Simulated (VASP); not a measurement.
Computed with vdW-DF-cx, VASP's PBE PAW potentials (set 64) (plane waves; VASP 6.6.1).

Input for VASP

**POSCAR**
```
HfB2
1.0
  1.5516807129  -2.6875900607   0.0000000000
  1.5516807129   2.6875900607   0.0000000000
  0.0000000000   0.0000000000   3.4336194140
Hf B
1 2
Direct
  0.0000000000   0.0000000000   0.0000000000
  0.3333330000   0.6666670000   0.5000000000
  0.6666670000   0.3333330000   0.5000000000
```

**KPOINTS**
```
Automatic mesh
0
Gamma
11 11 9
0 0 0
```

### INCAR
```
AGGAC  =  0.0
ALGO  =  Normal
EDIFF  =  1E-7
EDIFFG  =  -0.01
ENCUT  =  520
GGA  =  CX
IBRION  =  2
ISIF  =  4
ISMEAR  =  1
LASPH  =  .True.
LCHARG  =  .False.
LMAXMIX  =  6
LREAL  =  .False.
LUSE_VDW  =  .True.
LWAVE  =  .False.
NELM  =  100
NSW  =  30
PREC  =  Accurate
SIGMA  =  0.1
SYSTEM  =  HfB2
```

POTCAR, in this order: Hf_pv B (PBE.64 set). Program: vasp_std.

The run wrote:

OSZICAR:
```
       N       E                     dE             d eps       ncg     rms          rms(c)
DAV:   1     0.326737931273E+02    0.32674E+02   -0.84904E+03  1920   0.127E+03
DAV:   2    -0.237250913935E+02   -0.56399E+02   -0.52746E+02  2400   0.244E+02
DAV:   3    -0.254881124225E+02   -0.17630E+01   -0.17387E+01  2552   0.327E+01
DAV:   4    -0.255032317772E+02   -0.15119E-01   -0.15090E-01  2296   0.321E+00
DAV:   5    -0.255033768911E+02   -0.14511E-03   -0.14509E-03  2496   0.259E-01    0.566E+01
DAV:   6    -0.234274048786E+02    0.20760E+01   -0.45675E+00  2288   0.143E+01    0.406E+01
DAV:   7    -0.233944383599E+02    0.32967E-01   -0.17563E+00  2408   0.926E+00    0.108E+01
DAV:   8    -0.233140818106E+02    0.80357E-01   -0.55180E-01  2284   0.531E+00    0.192E+00
DAV:   9    -0.233089892092E+02    0.50926E-02   -0.38336E-02  2248   0.155E+00    0.282E-01
DAV:  10    -0.233089109565E+02    0.78253E-04   -0.10767E-03  2360   0.288E-01    0.376E-01
DAV:  11    -0.233089133777E+02   -0.24212E-05   -0.98600E-05  2320   0.826E-02    0.190E-01
DAV:  12    -0.233089102175E+02    0.31602E-05   -0.88526E-06  2328   0.269E-02    0.243E-02
DAV:  13    -0.233089103322E+02   -0.11470E-06   -0.44673E-07  2392   0.647E-03    0.330E-03
DAV:  14    -0.233089103363E+02   -0.41125E-08   -0.86182E-09  1292   0.914E-04
   1 F= -.23308910E+02 E0= -.23308894E+02  d E =-.233089E+02
       N       E                     dE             d eps       ncg     rms          rms(c)
DAV:   1    -0.233092532591E+02   -0.34293E-03   -0.17806E-02  2048   0.117E+00    0.163E-01
DAV:   2    -0.233091134053E+02    0.13985E-03   -0.23243E-04  2364   0.137E-01    0.689E-02
DAV:   3    -0.233090536713E+02    0.59734E-04   -0.60822E-05  2332   0.628E-02    0.207E-02
DAV:   4    -0.233090500696E+02    0.36016E-05   -0.72586E-06  2532   0.222E-02    0.129E-02
DAV:   5    -0.233090499898E+02    0.79823E-07   -0.34460E-07  2184   0.469E-03
   2 F= -.23309050E+02 E0= -.23309022E+02  d E =-.139654E-03
```

File OUTCAR:
```
------------------------ aborting loop because EDIFF is reached ----------------------------------------
  FORCE on cell =-STRESS in cart. coord.  units (eV):
  Direction    XX          YY          ZZ          XY          YZ          ZX
  --------------------------------------------------------------------------------------
  Total        1.4739519      1.4739522      1.5023951      0.0000000      0.0000000     -0.0000000
  in kB       82.4605748     82.4605895     84.0518366      0.0000000      0.0000000     -0.0000000
  external PRESSURE =      82.9910003 kB  Pullay stress =       0.0000000 kB
  volume of cell :       28.64
      direct lattice vectors                 reciprocal lattice vectors
     1.553154306 -2.690142410  0.000000000     0.321925515 -0.185863766 -0.000000000
     1.553154306  2.690142410  0.000000000     0.321925515  0.185863766 -0.000000000
     0.000000000  0.000000000  3.427107030    -0.000000000  0.000000000  0.291791296
 POSITION                                       TOTAL-FORCE (eV/Angst)
 -----------------------------------------------------------------------------------
      0.00000     -0.00000      3.42711         0.000000     -0.000000     -0.000000
      1.55315      0.89672      1.71355        -0.000000     -0.000000     -0.000000
      1.55315     -0.89672      1.71355         0.000000      0.000000      0.000000
 -----------------------------------------------------------------------------------
    total drift:                               -0.000000     -0.000000      0.000000
  FREE ENERGIE OF THE ION-ELECTRON SYSTEM (eV)
  ---------------------------------------------------
  free  energy   TOTEN  =       -23.3090499898 eV

  energy  without entropy=      -23.3089648912  energy(sigma->0) =      -23.30902162

 reached required accuracy - stopping structural energy minimisation
```
(Selected blocks of OUTCAR.)

File CONTCAR:
```
HfB2
   1.00000000000000
     1.5531543060103339   -2.6901424104685367    0.0000000000000000
     1.5531543060103339    2.6901424104685367    0.0000000000000000
     0.0000000000000000    0.0000000000000000    3.4271070296213830
  Hf              B
     1     2
Direct
     0.0000000000000000    0.0000000000000000    1.0000000000000000
     0.3333330000000032    0.6666669999999968    0.5000000000000000
     0.6666669999999968    0.3333330000000032    0.5000000000000000
```

OUTCAR:
```
 val. band max:        7.7452224546   @ k =   0.0000   0.0000   0.2222

 cond. band min:       7.8988720533   @ k =   0.2727   0.1818   0.0000


 Fermi energy:         7.8744936547

 k-point     1 :       0.0000    0.0000    0.0000
  band No.  band energies     occupation
      1     -22.6191      2.00000
      2     -22.0721      2.00000
      3     -22.0721      2.00000
      4      -6.0341      2.00000
      5       4.8064      2.00000
      6       4.9048      2.00000
      7       4.9048      2.00000
      8       5.2110      2.00000
      9      12.0801      0.00000
     10      12.0801      0.00000
     11      12.7904      0.00000
     12      12.7905      0.00000

 k-point     2 :       0.0909    0.0000    0.0000
  band No.  band energies     occupation
      1     -22.6073      2.00000
      2     -22.1452      2.00000
      3     -22.0882      2.00000
      4      -5.8484      2.00000
      5       4.4085      2.00000
      6       4.9034      2.00000
      7       4.9890      2.00000
      8       5.0377      2.00000
      9      11.4899      0.00000
     10      11.9499      0.00000
     11      11.9986      0.00000
     12      12.3153      0.00000

 k-point     3 :       0.1818    0.0000    0.0000
  band No.  band energies     occupation
      1     -22.5752      2.00000
      2     -22.3365      2.00000
      3     -22.1309      2.00000
      4      -5.3177      2.00000
      5       3.2601      2.00000
      6       4.6362      2.00000
      7       4.8597      2.00000
      8       5.3928      2.00000
      9      10.3321      0.00000
     10      11.6251      0.00000
     11      11.7304      0.00000
     12      12.3825      0.00000

 k-point     4 :       0.2727    0.0000    0.0000
  band No.  band energies     occupation
      1     -22.5771      2.00000
      2     -22.5330      2.00000
      3     -22.1863      2.00000
      4      -4.5057      2.00000
      5       1.8950      2.00000
      6       4.2066      2.00000
...
```

Unless said otherwise, spin-orbit coupling is left out, though it shifts the bands of the heavy elements here.

The compound is HfB2 in the AlB2 type structure. It is a metal: the space between the printed valence band maximum and conduction band minimum comes from the finite k-mesh and is no real band gap. This cell is one point of a volume scan, at 0.97 of the reference volume. Symmetry was kept, so distortions that lower it aren't found.
